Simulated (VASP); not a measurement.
OSZICAR of a VASP run on SiC (zinc blende):

### OSZICAR
```
       N       E                     dE             d eps       ncg     rms          rms(c)
DAV:   1     0.507065157138E+01    0.50707E+01   -0.47721E+03   920   0.997E+02
DAV:   2    -0.185441702370E+02   -0.23615E+02   -0.22611E+02  1336   0.120E+02
DAV:   3    -0.188951555166E+02   -0.35099E+00   -0.35099E+00  1096   0.181E+01
DAV:   4    -0.188960210214E+02   -0.86550E-03   -0.86550E-03  1336   0.996E-01
DAV:   5    -0.188960216331E+02   -0.61164E-06   -0.61164E-06  1104   0.199E-02    0.101E+01
DAV:   6    -0.166853622957E+02    0.22107E+01   -0.87493E+00   976   0.173E+01    0.451E+00
DAV:   7    -0.165784968079E+02    0.10687E+00   -0.47200E-01  1392   0.482E+00    0.197E+00
DAV:   8    -0.165579703862E+02    0.20526E-01   -0.26578E-02   976   0.134E+00    0.176E-01
DAV:   9    -0.165578087243E+02    0.16166E-03   -0.82067E-04  1376   0.246E-01    0.870E-02
DAV:  10    -0.165578116233E+02   -0.28990E-05   -0.71591E-05  1000   0.629E-02    0.265E-02
DAV:  11    -0.165578118495E+02   -0.22627E-06   -0.16651E-06  1224   0.103E-02
   1 F= -.14206877E+02 E0= -.14206877E+02  d E =-.142069E+02
```

**Question.** Which electronic solver shows in the log?

**Answer.** It is blocked Davidson (ALGO = Normal, or the opening steps of other solvers). The INCAR had ALGO = Normal.

**Question.** Can the final energy be trusted as converged?

**Answer.** The run converged. It stopped with EDIFF = 1E-6, NELM = 100, NSW = 40 and EDIFFG = -0.02 after 1 ionic step (LDA (Ceperley-Alder, Perdew-Zunger), plane waves, VASP's LDA PAW potentials (set 64)).

The compound is SiC in the zinc blende structure. This run relaxes the cell under an external pressure of 20 GPa (PSTRESS = 200), so F in the last line is the enthalpy: the energy of the last electronic step, -16.5578 eV, plus the pressure–volume term.
